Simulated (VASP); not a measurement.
Output of a VASP run:

File OSZICAR:
```
       N       E                     dE             d eps       ncg     rms          rms(c)
DAV:   1    -0.447791421835E+02   -0.44779E+02   -0.15824E-04  1096   0.381E-02    0.239E-02
DAV:   2    -0.447791251216E+02    0.17062E-04   -0.48916E-05   920   0.246E-02    0.908E-03
DAV:   3    -0.447791238286E+02    0.12930E-05   -0.12542E-05   880   0.960E-03    0.727E-03
DAV:   4    -0.447791235415E+02    0.28711E-06   -0.11351E-06   664   0.375E-03
   1 F= -.44779124E+02 E0= -.44779124E+02  d E =-.131858E-11
```

**OUTCAR**
```
------------------------ aborting loop because EDIFF is reached ----------------------------------------
  FORCE on cell =-STRESS in cart. coord.  units (eV):
  Direction    XX          YY          ZZ          XY          YZ          ZX
  --------------------------------------------------------------------------------------
  Total       -1.2928514     -1.7479100      0.4756336      0.0000000      0.0000000      0.0000000
  in kB       -2.4794729     -3.3521993      0.9121858      0.0000000      0.0000000      0.0000000
  external PRESSURE =      -1.6398288 kB  Pullay stress =       0.0000000 kB
  volume of cell :      835.41
      direct lattice vectors                 reciprocal lattice vectors
     4.529550939  0.000000000  0.000000000     0.220772437  0.000000000  0.000000000
     0.000000000  6.405752165  0.000000000     0.000000000  0.156109692  0.000000000
     0.000000000  0.000000000 28.792178527     0.000000000  0.000000000  0.034731655
 POSITION                                       TOTAL-FORCE (eV/Angst)
 -----------------------------------------------------------------------------------
      0.00000      0.00000      8.89854         0.000000      0.000000     -0.022584
      2.26478      3.20288     10.61055         0.000000      0.000000     -0.003504
      0.00000      0.00000     13.52067         0.000000      0.000000     -0.024815
      2.26478      3.20288     15.27150         0.000000      0.000000      0.024815
      0.00000      0.00000     18.18163         0.000000      0.000000      0.003504
      2.26478      3.20288     19.89364         0.000000      0.000000      0.022584
      2.26478      0.00000     10.90700         0.000000      0.000000     -0.009976
      0.00000      3.20288      8.59838         0.000000      0.000000     -0.015290
      2.26478      0.00000     15.56277         0.000000      0.000000      0.000468
      0.00000      3.20288     13.22941         0.000000      0.000000     -0.000468
      2.26478      0.00000     20.19380         0.000000      0.000000      0.015290
      0.00000      3.20288     17.88518         0.000000      0.000000      0.009976
 -----------------------------------------------------------------------------------
    total drift:                                0.000000     -0.000000     -0.000000
  FREE ENERGIE OF THE ION-ELECTRON SYSTEM (eV)
  ---------------------------------------------------
  free  energy   TOTEN  =       -44.7791235415 eV

  energy  without entropy=      -44.7791235415  energy(sigma->0) =      -44.77912354

 total charge

# of ion       s       p       d       tot
------------------------------------------
    1        1.359   0.738   9.963  12.060
    2        1.366   0.732   9.976  12.075
    3        1.365   0.724   9.974  12.063
    4        1.365   0.724   9.974  12.063
    5        1.366   0.732   9.976  12.075
    6        1.359   0.738   9.963  12.060
    7        1.381   1.956   0.026   3.364
    8        1.388   1.957   0.019   3.364
    9        1.386   1.953   0.025   3.364
   10        1.386   1.953   0.025   3.364
   11        1.388   1.957   0.019   3.364
   12        1.381   1.956   0.026   3.364
--------------------------------------------------
tot         16.492  16.123  59.964  92.579
```
(Selected blocks of OUTCAR.)

**POSCAR**
```
SnTe(110) slab
1
    4.5295509394     0.0000000000     0.0000000000
    0.0000000000     6.4057521652     0.0000000000
    0.0000000000     0.0000000000    28.7921785267
Sn Te
6 6
Direct
  0.0000000000   0.0000000000   0.3090611250
  0.5000000000   0.5000000000   0.3685220395
  0.0000000000   0.0000000000   0.4695954076
  0.5000000000   0.5000000000   0.5304045924
  0.0000000000   0.0000000000   0.6314779605
  0.5000000000   0.5000000000   0.6909388750
  0.5000000000   0.0000000000   0.3788180496
  0.0000000000   0.5000000000   0.2986360392
  0.5000000000   0.0000000000   0.5405207971
  0.0000000000   0.5000000000   0.4594792029
  0.5000000000   0.0000000000   0.7013639608
  0.0000000000   0.5000000000   0.6211819504
```

### Question
Write an INCAR and KPOINTS that could have produced this output.

### Answer
This is not unique; one that fits is the input of the run itself, PBE GGA, plane waves, VASP's PBE PAW potentials (set 64).

File KPOINTS:
```
Automatic mesh
0
Gamma
5 3 1
0 0 0
```

### INCAR
```
! general
SYSTEM  = SnTe(110) slab
PREC    = Normal
ENCUT   = 400
LREAL   = .FALSE.
LASPH   = .TRUE.

! electronic loop
EDIFF   = 1E-6
NELM    = 100
NELMIN  = 4
ALGO    = Normal
LMAXMIX = 4

! smearing
ISMEAR  = 0
SIGMA   = 0.05

! functional
GGA     = PE

! output
LWAVE   = .FALSE.
LCHARG  = .FALSE.
LORBIT  = 11
LVHAR   = .TRUE.

! other
LDIPOL  = .TRUE.
IDIPOL  = 3
DIPOL   = 0.5 0.5 0.5
```

POTCAR, in this order: Sn_d Te (PBE.64 set). Program: vasp_std. Read from the step before: WAVECAR.

The cell is a thin slab with vacuum, built from SnTe (rock salt, which distorts at low temperature): (110) face.
